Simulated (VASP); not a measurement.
All values below come from PBE GGA, VASP's PBE PAW potentials (set 64) (plane waves; VASP).

A VASP calculation is set up with these files.

### POSCAR
```
Tb
1
    1.8217236983    -3.1553175327    -0.0000000000
    1.8217236983     3.1553175327     0.0000000000
   -0.0000000000    -0.0000000000     5.6469661448
Tb
2
Direct
  0.3333330000   0.6666670000   0.2500000000
  0.6666670000   0.3333330000   0.7500000000
```

**KPOINTS**
```
k-points along high-symmetry lines
10
Line-mode
Reciprocal
  0.000000   0.000000   0.000000 ! GAMMA
  0.000000   0.500000   0.000000 ! M

  0.000000   0.500000   0.000000 ! M
 -0.333333   0.666667   0.000000 ! K

 -0.333333   0.666667   0.000000 ! K
  0.000000   0.000000   0.000000 ! GAMMA

  0.000000   0.000000   0.000000 ! GAMMA
  0.000000   0.000000   0.500000 ! A

  0.000000   0.000000   0.500000 ! A
  0.000000   0.500000   0.500000 ! L

  0.000000   0.500000   0.500000 ! L
 -0.333333   0.666667   0.500000 ! H

 -0.333333   0.666667   0.500000 ! H
  0.000000   0.000000   0.500000 ! A

  0.000000   0.500000   0.500000 ! L
  0.000000   0.500000   0.000000 ! M

 -0.333333   0.666667   0.500000 ! H
 -0.333333   0.666667   0.000000 ! K
```

INCAR:
```
ALGO=Normal
EDIFF=1E-7
ENCUT=400
GGA=PE
ICHARG=11
ISMEAR=0
LASPH=.TRUE.
LCHARG=.FALSE.
LMAXMIX=6
LORBIT=11
LREAL=.FALSE.
LWAVE=.FALSE.
NELM=100
PREC=Accurate
SIGMA=0.05
SYSTEM=Tb
```

POTCAR, in this order: Tb_3 (PBE.64 set). Program: vasp_std. Read from the step before: CHGCAR.

The resulting files:

File OUTCAR:
```
 ion  position               nearest neighbor table
   1  0.333  0.667  0.250-   2 3.52   2 3.52   2 3.52   2 3.52   2 3.52   2 3.52
   2  0.667  0.333  0.750-   1 3.52   1 3.52   1 3.52   1 3.52   1 3.52   1 3.52
  LATTYP: Found a hexagonal cell.
 ALAT       =     3.6434469895
 C/A-ratio  =     1.5498966119
 Subroutine PRICEL returns:
 Original cell was already a primitive cell.
 Subroutine GETGRP returns: Found 24 space group operations
The static configuration has the point symmetry D_3d.
 The point group associated with its full space group is D_6h.
The dynamic configuration has the point symmetry D_3d.
 Subroutine INISYM returns: Found 24 space group operations
   k-points           NKPTS =     90   k-points in BZ     NKDIM =     90   number of bands    NBANDS=     13
   number of dos      NEDOS =    301   number of ions     NIONS =      2
   total plane-waves  NPLWV =  23040
   dimension x,y,z NGX =    24 NGY =   24 NGZ =   40
   dimension x,y,z NGXF=    48 NGYF=   48 NGZF=   80
   ions per type =               2
   PREC   = accura    normal or accurate (medium, high low for compatibility)
   ISTART =      0    job   : 0-new  1-cont  2-samecut
   ICHARG =     11    charge: 1-file 2-atom 10-const
   ISPIN  =      1    spin polarized calculation?
   LNONCOLLINEAR =      F non collinear calculations
   LSORBIT =      F    spin-orbit coupling
   INIWAV =      1    electr: 0-lowe 1-rand  2-diag
   ENCUT  =  400.0 eV  29.40 Ry    5.42 a.u.   5.94  5.94  9.21*2*pi/ulx,y,z
   NELM   =    100;   NELMIN=  2; NELMDL= -5     # of ELM steps
   EDIFF  = 0.1E-06   stopping-criterion for ELM
   LREAL  =      F    real-space projection
   NLSPLINE    = F    spline interpolate recip. space projectors
   LMAXMIX     =    6 max onsite mixed and CHGCAR
   VOSKOWN=      0    Vosko Wilk Nusair interpolation
   EDIFFG = 0.1E-05   stopping-criterion for IOM
   NSW    =      0    number of steps for IOM
   NBLOCK =      1;   KBLOCK =      1    inner block; outer block
   IBRION =     -1    ionic relax: 0-MD 1-quasi-New 2-CG
   NFREE  =      0    steps in history (QN), initial steepest desc. (CG)
   ISIF   =      2    stress and relaxation
   ISYM   =      2    0-nonsym 1-usesym 2-fastsym
...
```

### OSZICAR
```
       N       E                     dE             d eps       ncg     rms          rms(c)
DAV:   1     0.357606167703E+02    0.35761E+02   -0.79452E+03  2364   0.102E+03
DAV:   2    -0.749116455902E+01   -0.43252E+02   -0.42115E+02  2525   0.224E+02
DAV:   3    -0.937560534054E+01   -0.18844E+01   -0.17461E+01  3180   0.284E+01
DAV:   4    -0.941503266255E+01   -0.39427E-01   -0.38627E-01  2761   0.416E+00
DAV:   5    -0.941617664052E+01   -0.11440E-02   -0.11368E-02  3337   0.549E-01
DAV:   6    -0.941619888126E+01   -0.22241E-04   -0.22240E-04  2929   0.617E-02
DAV:   7    -0.941619959218E+01   -0.71092E-06   -0.71072E-06  3332   0.922E-03
DAV:   8    -0.941619962281E+01   -0.30627E-07   -0.30714E-07  2371   0.152E-03
   1 F= -.94161996E+01 E0= -.94128546E+01  d E =-.669006E-02
```

### OUTCAR
```
 val. band max:        3.2487340733   @ k =   0.0000   0.5000   0.0556

 cond. band min:       3.2585486141   @ k =  -0.0741   0.5370   0.5000



 k-point     1 :       0.0000    0.0000    0.0000
  band No.  band energies     occupation
      1     -19.8126      2.00000
      2     -19.2171      2.00000
      3     -19.2171      2.00000
      4     -19.0970      2.00000
      5     -19.0970      2.00000
      6     -19.0419      2.00000
      7      -1.7362      2.00000
      8       1.0813      2.00000
      9       4.6131      0.00000
     10       4.8906      0.00000
     11       4.8906      0.00000
     12       5.3500      0.00000
     13       5.6069      0.00000

 k-point     2 :       0.0000    0.0556    0.0000
  band No.  band energies     occupation
      1     -19.8057      2.00000
      2     -19.2308      2.00000
      3     -19.2219      2.00000
      4     -19.1117      2.00000
      5     -19.0986      2.00000
      6     -19.0454      2.00000
      7      -1.6632      2.00000
      8       1.1513      2.00000
      9       4.5085      0.00000
     10       4.6868      0.00000
     11       4.9596      0.00000
     12       5.4962      0.00000
     13       5.5410      0.00000

 k-point     3 :       0.0000    0.1111    0.0000
  band No.  band energies     occupation
      1     -19.7854      2.00000
      2     -19.2704      2.00000
      3     -19.2357      2.00000
      4     -19.1536      2.00000
      5     -19.1035      2.00000
      6     -19.0559      2.00000
      7      -1.4489      2.00000
      8       1.3513      2.00000
      9       4.2223      0.00000
     10       4.3169      0.00000
     11       5.1652      0.00000
     12       5.2960      0.00000
     13       5.7159      0.00000

 k-point     4 :       0.0000    0.1667    0.0000
  band No.  band energies     occupation
      1     -19.7529      2.00000
      2     -19.3312      2.00000
      3     -19.2561      2.00000
      4     -19.2163      2.00000
...
```

The 4f electrons are frozen in the core of the lanthanide potential, so the 4f levels and their magnetism are missing. Tb is a metal: the printed band edges are only the levels just below and above the Fermi level on this path, not the edges of a gap. The density is held fixed in this step, so its total energy and stress have no physical meaning.

The compound is Tb in the hcp structure. It was relaxed first.
